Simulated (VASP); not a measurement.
# TmO (Pm-3m) in VASP: further runs

The runs below take TmO through relaxation of cell and atoms, single point, with PBE.

Everything below comes from runs of VASP 6.6.1. Logs are shortened: lines on timing, memory, paths and dates and some standing lists are left out, and cuts for length are marked.

## 1. The cell of the first run

The structure is cubic, space group Pm-3m (No. 221). Conventional cell: a = 3.447 Å, b = 3.447 Å, c = 3.447 Å, α = 90.00°, β = 90.00°, γ = 90.00°. Tm (site symmetry m-3m) has 8 O at 2.99 Å and 6 Tm at 3.45 Å within 3.9 Å. Within 3.9 Å of O (site symmetry m-3m) lie 8 Tm at 2.99 Å and 6 O at 3.45 Å.

The cell was built from a structure type or drawn by symmetry, and may not be a known phase.

## 2. Relaxation of cell and atoms, PBE

Input file INCAR:

```
PREC     = Accurate       # precision mode
ENCUT    = 600            # plane-wave cutoff, eV
EDIFF    = 1E-7           # SCF threshold, eV
ISMEAR   = 0              # smearing method
SIGMA    = 0.1            # smearing width, eV
LREAL    = F              # projectors in reciprocal space
LASPH    = T              # aspherical terms in the spheres
NELM     = 200            # most SCF steps
ALGO     = Normal         # electronic algorithm
ISIF     = 3              # what is computed and relaxed
LWAVE    = F              # write WAVECAR
LCHARG   = F              # write CHGCAR
GGA      = PE             # functional
IBRION   = 2              # ionic algorithm
NSW      = 90             # ionic steps
EDIFFG   = -0.04          # ionic threshold
GGA_COMPAT= F            
NELMIN   = 4            
LMAXMIX  = 6              # l up to which the mixer works
```

Input file KPOINTS:

```
regular mesh
0
Gamma
  6 6 6
```

Input file POSCAR:

```
TmO
1.0
    3.4474991400      0.0000000000      0.0000000000
    0.0000000000      3.4474991400      0.0000000000
    0.0000000000      0.0000000000      3.4474991400
Tm O
1 1
Direct
    0.0000000000      0.0000000000      0.0000000000
    0.5000000000      0.5000000000      0.5000000000
```

Potentials or basis: VASP PAW PBE potentials, release 64 (Tm_3, O), 4f in core.

Launch:

```sh
cat potpaw_PBE.64/Tm_3/POTCAR potpaw_PBE.64/O/POTCAR > POTCAR
mpirun -np 1 vasp_std > vasp.out
```

OUTCAR:

```text
PREC = Accurate
   ENCUT = 600
   EDIFF = 1E-7
   ISMEAR = 0
   LREAL = F
   LASPH = T
   NELM = 200
   ISIF = 3
   GGA = PE
   IBRION = 2
   NSW = 90
   EDIFFG = -0.04
   NELMIN = 4

 ion  position               nearest neighbor table
   1  0.000  0.000  0.000-
   2  0.500  0.500  0.500-

  LATTYP: Found a simple cubic cell.
 ALAT       =     3.4474991400

  Lattice vectors:

 A1 = (   3.4474991400,   0.0000000000,   0.0000000000)
 A2 = (   0.0000000000,   3.4474991400,   0.0000000000)
 A3 = (   0.0000000000,   0.0000000000,   3.4474991400)

Analysis of symmetry for initial positions (statically):
=====================================================================
 Subroutine PRICEL returns:
 Original cell was already a primitive cell.

 Routine SETGRP: Setting up the symmetry group for a
 simple cubic supercell.

 Subroutine GETGRP returns: Found 48 space group operations
 (whereof 48 operations were pure point group operations)
 out of a pool of 48 trial point group operations.

The static configuration has the point symmetry O_h .

Analysis of symmetry for dynamics (positions and initial velocities):
=====================================================================
 Subroutine PRICEL returns:
 Original cell was already a primitive cell.

 Routine SETGRP: Setting up the symmetry group for a
 simple cubic supercell.

 Subroutine GETGRP returns: Found 48 space group operations
 (whereof 48 operations were pure point group operations)
 out of a pool of 48 trial point group operations.

The dynamic configuration has the point symmetry O_h .

 Subroutine INISYM returns: Found 48 space group operations
 (whereof 48 operations are pure point group operations),
 and found     1 'primitive' translations

----------------------------------------------------------------------------------------

                                     Primitive cell

  volume of cell :      40.9744

  direct lattice vectors                    reciprocal lattice vectors
     3.447499140  0.000000000  0.000000000     0.290065337  0.000000000  0.000000000
     0.000000000  3.447499140  0.000000000     0.000000000  0.290065337  0.000000000
     0.000000000  0.000000000  3.447499140     0.000000000  0.000000000  0.290065337

  length of vectors
     3.447499140  3.447499140  3.447499140     0.290065337  0.290065337  0.290065337

  position of ions in fractional coordinates (direct lattice)
     0.000000000  0.000000000  0.000000000
     0.500000000  0.500000000  0.500000000

  ion indices of the primitive-cell ions
   primitive index   ion index
                 1           1
                 2           2

----------------------------------------------------------------------------------------

 KPOINTS: regular mesh

Automatic generation of k-mesh.
 Grid dimensions read from file:
 generate k-points for:    6    6    6

 Generating k-lattice:

  Cartesian coordinates                     Fractional coordinates (reciprocal lattice)
     0.048344223  0.000000000  0.000000000     0.166666667  0.000000000  0.000000000
     0.000000000  0.048344223  0.000000000     0.000000000  0.166666667  0.000000000
     0.000000000  0.000000000  0.048344223     0.000000000  0.000000000  0.166666667

  Length of vectors
     0.048344223  0.048344223  0.048344223

  Shift w.r.t. Gamma in fractional coordinates (k-lattice)
     0.000000000  0.000000000  0.000000000

 Subroutine IBZKPT returns following result:
 ===========================================

 Found     20 irreducible k-points:

 Following reciprocal coordinates:
            Coordinates               Weight
  0.000000  0.000000  0.000000      1.000000
  0.166667  0.000000  0.000000      6.000000
  0.333333  0.000000  0.000000      6.000000
  0.500000  0.000000  0.000000      3.000000
  0.166667  0.166667  0.000000     12.000000
  0.333333  0.166667  0.000000     24.000000
[... 12 lines left out ...]
  0.500000  0.500000  0.333333      6.000000
  0.500000  0.500000  0.500000      1.000000
   k-points           NKPTS =     20   k-points in BZ     NKDIM =     20   number of bands    NBANDS=     11
   number of dos      NEDOS =    301   number of ions     NIONS =      2
   total plane-waves  NPLWV =  21952
   dimension x,y,z NGX =    28 NGY =   28 NGZ =   28
   dimension x,y,z NGXF=    56 NGYF=   56 NGZF=   56
   ions per type =               1   1
   NGX,Y,Z   is equivalent  to a cutoff of  13.50, 13.50, 13.50 a.u.
   NGXF,Y,Z  is equivalent  to a cutoff of  27.00, 27.00, 27.00 a.u.
 SYSTEM =  unknown system
   PREC   = accura    normal or accurate (medium, high low for compatibility)
   ISTART =      0    job   : 0-new  1-cont  2-samecut
   ICHARG =      2    charge: 1-file 2-atom 10-const
   ISPIN  =      1    spin polarized calculation?
   LNONCOLLINEAR =      F non collinear calculations
   LSORBIT =      F    spin-orbit coupling
   LASPH  =      T    aspherical Exc in radial PAW
   ENCUT  =  600.0 eV  44.10 Ry    6.64 a.u.   6.89  6.89  6.89*2*pi/ulx,y,z
   NELM   =    200;   NELMIN=  4; NELMDL= -5     # of ELM steps
   EDIFF  = 0.1E-06   stopping-criterion for ELM
   LREAL  =      F    real-space projection
   EDIFFG = -.4E-01   stopping-criterion for IOM
   NSW    =     90    number of steps for IOM
   IBRION =      2    ionic relax: 0-MD 1-quasi-New 2-CG
   NFREE  =      1    steps in history (QN), initial steepest desc. (CG)
   ISIF   =      3    stress and relaxation
   ISYM   =      2    0-nonsym 1-usesym 2-fastsym
   POTIM  = 0.5000    time-step for ionic-motion
   TEBEG  =    0.0;   TEEND  =   0.0 temperature during run
   PSTRESS=    0.0 pullay stress
   NELECT =      15.0000    total number of electrons
   NUPDOWN=      -1.0000    fix difference up-down
   EMIN   =  10.00;   EMAX   =-10.00  energy-range for DOS
   EFERMI =   0.00;   METHOD = LEGACY
   ISMEAR =     0;   SIGMA  =   0.10  broadening in eV -4-tet -1-fermi 0-gaus
   EFERMI_NEDOS =   21; number of points for ismear=-14 and -15
   IALGO  =     38    algorithm
   IMIX   =      4    mixing-type and parameters
     AMIX     =   0.40;   BMIX     =  1.00
     AMIX_MAG =   1.60;   BMIX_MAG =  1.00
  volume/ion in A,a.u.               =      20.49       138.25
  Fermi-wavevector in a.u.,A,eV,Ry     =   1.171119  2.213094 18.660663  1.371520
  Thomas-Fermi vector in A             =   2.307568
   LORBIT       =      0    0 simple, 1 ext, 2 COOP (PROOUT), +10 PAW based schemes
   GGA     = PE    functional components
   LHFCALC =     F    Hartree Fock is set to
   AEXX    =    0.0000 exact exchange contribution
   IVDW    =     0    specifies the selected vdW correction
   LEPSILON=     F    determine dielectric tensor
   LRPA    =     F    only Hartree local field effects (RPA)
 conjugate gradient relaxation of ions
 non-spin polarized calculation
 Gauss-broadening in eV      SIGMA  =   0.10
  energy-cutoff  :      600.00
  volume of cell :       40.97
 maximum number of plane-waves:      1406
 NGX is ok and might be reduce to    28
   NGX = 13   NGY = 13   NGZ = 13

--------------------------------------- Ionic step        1  -------------------------------------------

 number of electron      14.9999997 magnetization

 Free energy of the ion-electron system (eV)
  ---------------------------------------------------
  ext. energy  EPLUGINS =         0.00000000
  ---------------------------------------------------
  free energy    TOTEN  =       -11.85671165 eV

  energy without entropy =      -11.84456923  energy(sigma->0) =      -11.85064044

 E-fermi :   3.2382     XC(G=0):  -9.7886

 val. band max:        3.2260044219   @ k =   0.1667   0.0000   0.0000
 cond. band min:       3.2612415000   @ k =   0.5000   0.1667   0.0000
 fundamental gap:      0.0352370781
 Fermi energy:         3.2382304743

 k-point     1 :       0.0000    0.0000    0.0000
  band No.  band energies     occupation
      1     -23.5035      2.00000
      2     -23.5035      2.00000
      3     -23.5035      2.00000
      4     -14.6248      2.00000
      5       0.3967      2.00000
      6       0.3967      2.00000
      7       0.3967      2.00000
      8       0.7132      2.00000
      9       2.4419      2.00000
     10       2.4419      2.00000
     11       7.4787      0.00000
[... 365 lines left out ...]
  FREE ENERGIE OF THE ION-ELECTRON SYSTEM (eV)
  ---------------------------------------------------
  free  energy   TOTEN  =       -13.6472165217 eV

  energy  without entropy=      -13.6415157314  energy(sigma->0) =      -13.64436613

[... ionic steps 4 to 10 ...]

--------------------------------------- Ionic step       11  -------------------------------------------

 number of electron      14.9999998 magnetization

------------------------ aborting loop because EDIFF is reached ----------------------------------------

  FORCE on cell =-STRESS in cart. coord.  units (eV):
  Direction    XX          YY          ZZ          XY          YZ          ZX
  --------------------------------------------------------------------------------------
  -------------------------------------------------------------------------------------
  Total       -0.1072771     -0.1072771     -0.1072771     -0.0000000     -0.0000000     -0.0000000
  in kB       -6.8973199     -6.8973199     -6.8973199     -0.0000000     -0.0000000     -0.0000000
  external PRESSURE =      -6.8973199 kB  Pullay stress =       0.0000000 kB
[... 57 lines left out ...]
  energy  without entropy=      -13.6415395850  energy(sigma->0) =      -13.64440098

--------------------------------------- Ionic step       13  -------------------------------------------

 number of electron      14.9999998 magnetization

 Free energy of the ion-electron system (eV)
  ---------------------------------------------------
  ext. energy  EPLUGINS =         0.00000000
  ---------------------------------------------------
  free energy    TOTEN  =       -13.64736777 eV

  energy without entropy =      -13.64164849  energy(sigma->0) =      -13.64450813

 E-fermi :   7.1845     XC(G=0): -12.2066

 val. band max:        7.1790277884   @ k =   0.1667   0.1667   0.0000
 cond. band min:       7.2536242568   @ k =   0.1667   0.1667   0.1667
 fundamental gap:      0.0745964684
 Fermi energy:         7.1845238168

 k-point     1 :       0.0000    0.0000    0.0000
  band No.  band energies     occupation
      1     -18.4894      2.00000
      2     -18.4894      2.00000
      3     -18.4894      2.00000
      4     -13.7682      2.00000
      5       2.5490      2.00000
      6       2.5490      2.00000
      7       2.5490      2.00000
      8       4.8861      2.00000
      9       4.8861      2.00000
     10       6.8338      2.00000
     11      13.8589      0.00000
[... 293 lines left out ...]
  FREE ENERGIE OF THE ION-ELECTRON SYSTEM (eV)
  ---------------------------------------------------
  free  energy   TOTEN  =       -13.6473677736 eV

  energy  without entropy=      -13.6416484894  energy(sigma->0) =      -13.64450813

 reached required accuracy - stopping structural energy minimisation
```

It took 70 s on 1 thread of Intel Xeon Platinum 8488C (Sapphire Rapids), shared host; peak memory 0.18 GiB.

What came out:

```yaml
Free_energy: -13.6474 eV
Relaxed_volume: 12.43 Å³/atom
Relaxed_cell: a = 2.919 Å, b = 2.919 Å, c = 2.919 Å, α = 90.00°, β = 90.00°, γ = 90.00°
Space_group_after_relaxing_to_0.1_Å: Pm-3m (No. 221)
Energy_gained_by_relaxing: 895.3 meV/atom
Ionic_steps: 13
Pressure_after_relaxing: -0.4 GPa
Band_gap_on_the_k_mesh: zero (an odd number of electrons rules out a gap without spin polarisation)
```

Step by step:
```csv
step,energy change (eV),largest force (eV/Å),pressure (GPa),volume (Å³)
1,0.0000,0.0000,-22.52,40.97
2,-1.7592,0.0000,-7.07,26.16
3,-1.7905,0.0000,0.68,24.69
4,-1.7903,0.0000,-0.96,24.96
5,-1.7903,0.0000,-0.91,24.96
6,-1.7904,0.0000,-0.78,24.94
7,-1.7904,0.0000,-0.79,24.94
8,-1.7904,0.0000,-0.78,24.93
9,-1.7904,0.0000,-0.77,24.93
10,-1.7904,0.0000,-0.75,24.93
11,-1.7905,0.0000,-0.69,24.92
12,-1.7906,0.0000,-0.59,24.90
13,-1.7907,0.0000,-0.39,24.87
```

Final structure:
```
Tm O
1.0
     2.91885    0.00000    0.00000
     0.00000    2.91885    0.00000
     0.00000    0.00000    2.91885
Tm O
1 1
Cartesian
  0.0000 2.9189 0.0000
  1.4594 1.4594 1.4594
```

Caveat: the electronic state changed during the relaxation; the volume moved by over 15 % at a fixed basis, so the end points are rough; spin-orbit coupling is left out, which moves the levels of the heavy elements; the 4f electrons are frozen in the core, so they carry no moment and show no levels; an odd number of electrons without spin polarisation forces a metal; a magnetic or distorted state may lie lower; the run has no spin polarisation.

(Continued in part 2 of 2.)
